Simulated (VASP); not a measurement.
Here is the system:

```xyz
2
Lattice="1.2451 -2.1566 0.0000 1.2451 2.1566 0.0000 0.0000 0.0000 4.0232" Properties=species:S:1:pos:R:3 pbc="T T T"
Co     1.1951     0.7189     1.0058
Co     1.2451    -0.7189     3.0174
```
Starting moments (μB, in the order of the record's atoms Co Co): 1.6 1.6.

The numbers are results of PBE GGA, VASP's PBE PAW potentials (set 64) (plane waves; VASP), not measurements. Settings: 480 eV cut-off, 16×16×8 Γ-centred mesh, first-order Methfessel-Paxton smearing of 0.10 eV, potentials Co.

**Question.** Give the force on each atom (eV/Å).

**Answer.** 
```json
[
 {"atom": "Co1", "Fx": "0.135", "Fy": "-0.001", "Fz": "0.000"},
 {"atom": "Co2", "Fx": "-0.135", "Fy": "0.001", "Fz": "0.000"}
]
```

**Question.** Give the stress tensor in GPa (positive for a compressed cell).

**Answer.** 
```
-0.34  -0.81   0.00
-0.81  -0.26   0.00
 0.00   0.00   0.13
```
The pressure is its mean diagonal, -0.16 GPa.

The compound is Co in the hcp structure. This cell was strained or had an atom moved on purpose.
